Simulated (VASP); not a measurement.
Input:

```
Na2CN2
1.0
    2.50096    -2.47625     0.00313
    2.50096     2.47625     0.00313
   -1.86151     0.00000     5.20493
Na C N
2 1 2
Direct
  0.32459   0.32459   0.69035
  0.67541   0.67541   0.30965
  0.00000   0.00000   0.00000
  0.15682   0.15682   0.22824
  0.84318   0.84318   0.77176
```

Computed with PBEsol GGA, VASP's PBE PAW potentials (set 64) (plane waves; VASP). Numerical set-up: 520 eV cut-off, Gaussian smearing of 0.050 eV, potentials Na_pv C N.

Give the energies of bands 9 to 17 at the high-symmetry points, in eV from the valence-band maximum.

```csv
band,Γ,A,I2,M2,Y,V2
9,-5.80,-4.88,-5.01,-5.04,-5.05,-5.40
10,-3.93,-4.84,-4.97,-4.97,-4.98,-5.01
11,-3.82,-3.87,-4.94,-4.96,-4.94,-4.00
12,-3.62,-3.86,-3.78,-3.74,-3.73,-3.73
13,-0.31,-0.14,-1.22,-1.25,-1.22,-1.52
14,-0.18,0.00,-0.79,-0.82,-0.76,-0.10
15,3.04,3.75,4.71,4.67,4.60,5.30
16,6.29,5.98,6.14,6.04,5.89,6.29
17,6.61,6.19,6.40,6.43,6.05,6.41
```

The gap is indirect, 3.04 eV, from the valence maximum at A to the conduction minimum at Γ.

The structure comes from a computed database's Na2CN2 entry (C2/m); how it stands against other phases isn't given here. It was relaxed first.
